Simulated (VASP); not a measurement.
Output of a VASP run:

### OUTCAR
```
 ion  position               nearest neighbor table
   1  0.000  0.000  0.500-   3 2.44   4 2.44   4 2.44   3 2.44   4 2.44   3 2.44   2 2.67   2 2.67
  LATTYP: Found a hexagonal cell.
 ALAT       =     3.5336394354
 C/A-ratio  =     1.5086179066
 Subroutine PRICEL returns:
 Original cell was already a primitive cell.
 Subroutine GETGRP returns: Found 24 space group operations
The static configuration has the point symmetry D_3d.
 The point group associated with its full space group is D_6h.
The dynamic configuration has the point symmetry D_3d.
The overall configuration has the point symmetry D_3d.
 Subroutine INISYM returns: Found 24 space group operations
 Subroutine IBZKPT returns following result:
 Found     56 irreducible k-points:

 Following reciprocal coordinates:
            Coordinates               Weight
  0.000000  0.000000  0.000000      1.000000
  0.100000 -0.000000  0.000000      6.000000
  0.200000 -0.000000  0.000000      6.000000
  0.300000  0.000000  0.000000      6.000000
  0.400000  0.000000  0.000000      6.000000
  0.500000 -0.000000  0.000000      3.000000
  0.100000  0.100000  0.000000      6.000000
  0.200000  0.100000  0.000000     12.000000
  0.300000  0.100000  0.000000     12.000000
  0.400000  0.100000  0.000000     12.000000
  0.200000  0.200000  0.000000      6.000000
  0.300000  0.200000  0.000000     12.000000
  0.400000  0.200000  0.000000      6.000000
  0.300000  0.300000  0.000000      6.000000
  0.000000  0.000000  0.166667      2.000000
  0.100000 -0.000000  0.166667     12.000000
  0.200000 -0.000000  0.166667     12.000000
  0.300000  0.000000  0.166667     12.000000
  0.400000  0.000000  0.166667     12.000000
  0.500000 -0.000000  0.166667      6.000000
  0.100000  0.100000  0.166667     12.000000
  0.200000  0.100000  0.166667     24.000000
  0.300000  0.100000  0.166667     24.000000
  0.400000  0.100000  0.166667     24.000000
  0.200000  0.200000  0.166667     12.000000
  0.300000  0.200000  0.166667     24.000000
  0.400000  0.200000  0.166667     12.000000
  0.300000  0.300000  0.166667     12.000000
  0.000000  0.000000  0.333333      2.000000
  0.100000 -0.000000  0.333333     12.000000
  0.200000 -0.000000  0.333333     12.000000
  0.300000  0.000000  0.333333     12.000000
  0.400000  0.000000  0.333333     12.000000
  0.500000 -0.000000  0.333333      6.000000
  0.100000  0.100000  0.333333     12.000000
  0.200000  0.100000  0.333333     24.000000
  0.300000  0.100000  0.333333     24.000000
  0.400000  0.100000  0.333333     24.000000
  0.200000  0.200000  0.333333     12.000000
  0.300000  0.200000  0.333333     24.000000
   k-points           NKPTS =     56   k-points in BZ     NKDIM =     56   number of bands    NBANDS=     25
   number of dos      NEDOS =    301   number of ions     NIONS =      4
   total plane-waves  NPLWV =  31360
   dimension x,y,z NGX =    28 NGY =   28 NGZ =   40
   dimension x,y,z NGXF=    56 NGYF=   56 NGZF=   80
   ions per type =               2   2
   PREC   = accura    normal or accurate (medium, high low for compatibility)
   ISTART =      0    job   : 0-new  1-cont  2-samecut
   ICHARG =      2    charge: 1-file 2-atom 10-const
   ISPIN  =      2    spin polarized calculation?
   LNONCOLLINEAR =      F non collinear calculations
   LSORBIT =      F    spin-orbit coupling
   INIWAV =      1    electr: 0-lowe 1-rand  2-diag
   ENCUT  =  500.0 eV  36.75 Ry    6.06 a.u.   6.44  6.44  9.72*2*pi/ulx,y,z
   NELM   =    100;   NELMIN=  2; NELMDL= -5     # of ELM steps
   EDIFF  = 0.1E-05   stopping-criterion for ELM
   LREAL  =      F    real-space projection
   NLSPLINE    = F    spline interpolate recip. space projectors
   LMAXMIX     =    4 max onsite mixed and CHGCAR
   VOSKOWN=      0    Vosko Wilk Nusair interpolation
   EDIFFG = -.2E-01   stopping-criterion for IOM
   NSW    =     40    number of steps for IOM
...
```

OSZICAR:
```
       N       E                     dE             d eps       ncg     rms          rms(c)
DAV:   1     0.345457031588E+03    0.34546E+03   -0.19475E+04  5808   0.155E+03
DAV:   2    -0.104154824863E+02   -0.35587E+03   -0.34360E+03  5680   0.437E+02
DAV:   3    -0.301771800016E+02   -0.19762E+02   -0.19191E+02  6665   0.110E+02
DAV:   4    -0.305889342800E+02   -0.41175E+00   -0.41047E+00  6069   0.152E+01
DAV:   5    -0.305941508546E+02   -0.52166E-02   -0.52150E-02  6431   0.197E+00    0.196E+01
DAV:   6    -0.310938006867E+02   -0.49965E+00   -0.36547E+01  5908   0.636E+01    0.183E+01
DAV:   7    -0.281041392122E+02    0.29897E+01   -0.14624E+01  5736   0.432E+01    0.553E+00
DAV:   8    -0.281213492785E+02   -0.17210E-01   -0.82586E-01  5777   0.513E+00    0.282E+00
DAV:   9    -0.281035561115E+02    0.17793E-01   -0.10537E-01  5950   0.315E+00    0.770E-01
DAV:  10    -0.281047752988E+02   -0.12192E-02   -0.98167E-03  5799   0.691E-01    0.323E-01
DAV:  11    -0.281047864476E+02   -0.11149E-04   -0.13782E-03  6246   0.333E-01    0.950E-02
DAV:  12    -0.281047933859E+02   -0.69383E-05   -0.19636E-04  6634   0.127E-01    0.297E-02
DAV:  13    -0.281047937856E+02   -0.39969E-06   -0.24279E-05  5751   0.375E-02    0.163E-02
DAV:  14    -0.281047954490E+02   -0.16634E-05   -0.37121E-06  5618   0.164E-02    0.560E-03
DAV:  15    -0.281047951496E+02    0.29946E-06   -0.62117E-07  2884   0.596E-03
   1 F= -.24506755E+02 E0= -.24507218E+02  d E =-.245068E+02  mag=     4.7998
       N       E                     dE             d eps       ncg     rms          rms(c)
DAV:   1    -0.281041079027E+02    0.68755E-03   -0.14499E-02  5694   0.966E-01    0.176E-01
DAV:   2    -0.281037472865E+02    0.36062E-03   -0.95783E-04  6127   0.354E-01    0.966E-02
DAV:   3    -0.281036746192E+02    0.72667E-04   -0.37941E-04  6124   0.220E-01    0.737E-02
DAV:   4    -0.281036339923E+02    0.40627E-04   -0.12867E-04  5761   0.118E-01    0.161E-02
DAV:   5    -0.281036332681E+02    0.72417E-06   -0.57074E-06  5293   0.191E-02
   2 F= -.24506852E+02 E0= -.24507310E+02  d E =-.973366E-04  mag=     4.7978
```

OUTCAR:
```
------------------------ aborting loop because EDIFF is reached ----------------------------------------
  FORCE on cell =-STRESS in cart. coord.  units (eV):
  Direction    XX          YY          ZZ          XY          YZ          ZX
  --------------------------------------------------------------------------------------
  Total        3.6502260      3.6502248      3.5688870      0.0000000     -0.0000000      0.0000000
  in kB      101.4859064    101.4858724     99.2244670      0.0000000     -0.0000000      0.0000000
  external PRESSURE =       0.7320819 kB  Pullay stress =     100.0000000 kB
  volume of cell :       57.63
      direct lattice vectors                 reciprocal lattice vectors
     1.767514643 -3.061424653  0.000000000     0.282883088 -0.163322654 -0.000000000
     1.767514643  3.061424653  0.000000000     0.282883088  0.163322654 -0.000000000
     0.000000000  0.000000000  5.324857783     0.000000000  0.000000000  0.187798443
 POSITION                                       TOTAL-FORCE (eV/Angst)
 -----------------------------------------------------------------------------------
      0.00000     -0.00000      2.66243         0.000000     -0.000000      0.000000
      0.00000     -0.00000      0.00000         0.000000     -0.000000      0.000000
      1.76751      1.02048      1.33121        -0.000000     -0.000000     -0.000000
      1.76751     -1.02048      3.99364         0.000000      0.000000     -0.000000
 -----------------------------------------------------------------------------------
    total drift:                                0.000000      0.000000      0.000000
  FREE ENERGIE OF THE ION-ELECTRON SYSTEM (eV)
  ---------------------------------------------------
  free  energy   TOTEN  =       -28.1036332681 eV

  energy  without entropy=      -28.1050058866  energy(sigma->0) =      -28.10409081
  enthalpy is  TOTEN    =       -24.5068520481 eV   P V=        3.5967812200

 total charge

# of ion       s       p       d       tot
------------------------------------------
    1        0.316   6.316   5.218  11.850
    2        0.316   6.316   5.218  11.850
    3        1.209   1.584   0.084   2.877
    4        1.209   1.584   0.084   2.877
--------------------------------------------------
tot          3.049  15.801  10.604  29.455

 magnetization (x)

# of ion       s       p       d       tot
------------------------------------------
    1        0.027   0.025   2.399   2.451
    2        0.027   0.025   2.399   2.451
    3       -0.004  -0.093   0.006  -0.091
    4       -0.004  -0.093   0.006  -0.091
--------------------------------------------------
tot          0.047  -0.136   4.810   4.720

 reached required accuracy - stopping structural energy minimisation
```
(Selected blocks of OUTCAR.)

POSCAR:
```
MnAs
1
    1.7668199218    -3.0602214010    -0.0000000000
    1.7668199218     3.0602214010    -0.0000000000
   -0.0000000000    -0.0000000000     5.3309117278
Mn As
2 2
Direct
  0.0000000000   0.0000000000   0.5000000000
  0.0000000000   0.0000000000   0.0000000000
  0.3333330000   0.6666670000   0.2500000000
  0.6666670000   0.3333330000   0.7500000000
```

Task: Reconstruct the remaining input files.

Result: Several could match; the one computed here: the input of the run itself, PBE GGA, plane waves, VASP's PBE PAW potentials (set 64).

**KPOINTS**
```
Automatic
0
gamma
 10 10 6
0 0 0
```

### INCAR
```
ALGO = Normal
EDIFF = 1E-6
EDIFFG = -0.02
ENCUT = 500
GGA = PE
IBRION = 2
ISIF = 3
ISMEAR = 1
ISPIN = 2
LASPH = .TRUE.
LCHARG = .FALSE.
LMAXMIX = 4
LORBIT = 10
LREAL = .FALSE.
LWAVE = .FALSE.
MAGMOM = 2.9 2.9 -0.1 -0.1
NELM = 100
NSW = 40
PREC = Accurate
PSTRESS = 100
SIGMA = 0.1
SYSTEM = MnAs
```

POTCAR, in this order: Mn_pv As (PBE.64 set). Program: vasp_std.

The compound is MnAs in the NiAs type structure. This run relaxes it under an external pressure of 10 GPa. Symmetry was kept, so distortions that lower it aren't found.
